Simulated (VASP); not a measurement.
Here is the system:

```yaml
crystal:
  lattice:
    - [0.00000, 2.75840, 2.75840]
    - [2.75840, 0.00000, 2.75840]
    - [2.75840, 2.75840, 0.00000]
  atoms:
    - { symbol: Ca, position: [0.01813, 0.01813, 0.98187] }
    - { symbol: F, position: [0.25000, 0.25000, 0.25000] }
    - { symbol: F, position: [0.75000, 0.75000, 0.75000] }
```

Method: PBE GGA, VASP's PBE PAW potentials (set 64) (plane waves; VASP). Settings: 600 eV cut-off, 8×8×8 Γ-centred mesh, Gaussian smearing of 0.050 eV, potentials Ca_sv F.

**Question.** Give the force on each atom (eV/Å).

**Answer.** 
```
atom     Fx     Fy      Fz
----  -----  -----  ------
Ca1   0.000  0.000  -0.392
F2    0.000  0.000   0.196
F3    0.000  0.000   0.196
```

**Question.** Give the stress tensor in GPa (positive for a compressed cell).

**Answer.** 
```
0.28  0.00  0.00
0.00  0.28  0.00
0.00  0.00  0.11
```
The pressure is its mean diagonal, 0.22 GPa.

The compound is CaF2 in the fluorite structure. This cell was strained or had an atom moved on purpose.
